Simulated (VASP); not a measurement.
A convergence study with VASP on NiSb (NiAs type): a few settings are varied, all else stays as given below, so the limit is that of these other settings.

```yaml
crystal:
  lattice:
    - [1.96500, -3.40348, 0.00000]
    - [1.96500, 3.40348, 0.00000]
    - [0.00000, 0.00000, 5.13000]
  atoms:
    - { symbol: Ni, position: [0.00000, 0.00000, 0.50000] }
    - { symbol: Ni, position: [0.00000, 0.00000, 0.00000] }
    - { symbol: Sb, position: [0.33333, 0.66667, 0.25000] }
    - { symbol: Sb, position: [0.66667, 0.33333, 0.75000] }
```

The numbers are results of PBE GGA, VASP's PBE PAW potentials (set 64) (plane waves; VASP), not measurements. The last row used: 550 eV cut-off, 16×16×11 Γ-centred mesh, second-order Methfessel-Paxton smearing of 0.40 eV, potentials Ni Sb.

```
setting                                   E (eV/atom)  pressure (GPa)  irreducible k-points
----------------------------------------  -----------  --------------  --------------------
ISMEAR = -1, SIGMA = 0.01, 5×5×4 mesh         -5.0650            3.58                    15
ISMEAR = -1, SIGMA = 0.1, 5×5×4 mesh          -5.0645            3.64                    15
ISMEAR = 0, SIGMA = 0.01, 5×5×4 mesh          -5.0649            3.58                    15
ISMEAR = 0, SIGMA = 0.1, 5×5×4 mesh           -5.0653            3.58                    15
ISMEAR = 1, SIGMA = 0.01, 5×5×4 mesh          -5.0649            3.58                    15
ISMEAR = 1, SIGMA = 0.2, 5×5×4 mesh           -5.0651            3.48                    15
ISMEAR = 2, SIGMA = 0.05, 5×5×4 mesh          -5.0651            3.57                    15
ISMEAR = 2, SIGMA = 0.2, 5×5×4 mesh           -5.0654            3.51                    15
ISMEAR = -1, SIGMA = 0.01, 10×10×7 mesh       -5.0712            3.35                    56
ISMEAR = -1, SIGMA = 0.2, 10×10×7 mesh        -5.0719            3.91                    56
ISMEAR = 0, SIGMA = 0.01, 10×10×7 mesh        -5.0711            3.37                    56
ISMEAR = 0, SIGMA = 0.2, 10×10×7 mesh         -5.0718            3.37                    56
ISMEAR = 1, SIGMA = 0.01, 10×10×7 mesh        -5.0711            3.40                    56
ISMEAR = 1, SIGMA = 0.4, 10×10×7 mesh         -5.0717            3.29                    56
ISMEAR = 2, SIGMA = 0.05, 10×10×7 mesh        -5.0712            3.35                    56
ISMEAR = 2, SIGMA = 0.4, 10×10×7 mesh         -5.0717            3.27                    56
ISMEAR = -1, SIGMA = 0.05, 16×16×11 mesh   (withheld)            3.28                   180
ISMEAR = -1, SIGMA = 0.2, 16×16×11 mesh       -5.0718            3.93                   180
ISMEAR = 0, SIGMA = 0.05, 16×16×11 mesh       -5.0722            3.30                   180
ISMEAR = 0, SIGMA = 0.2, 16×16×11 mesh        -5.0722            3.35                   180
ISMEAR = 1, SIGMA = 0.05, 16×16×11 mesh       -5.0722            3.30                   180
ISMEAR = 1, SIGMA = 0.4, 16×16×11 mesh        -5.0718            3.28                   180
ISMEAR = 2, SIGMA = 0.1, 16×16×11 mesh        -5.0722            3.30                   180
ISMEAR = 2, SIGMA = 0.4, 16×16×11 mesh        -5.0720            3.25                   180
```

**Question.** Complete the blanks.

**Answer.** 
- ISMEAR = -1, SIGMA = 0.05, 16×16×11 mesh, E (eV/atom): -5.0723

Left out are rungs that failed or repeat a setting and relaxations that didn't move; long series are thinned to 24 rows.

The compound is NiSb in the NiAs type structure. The cell was not relaxed at this level. The run is not spin-polarised, so no magnetic state was tried.
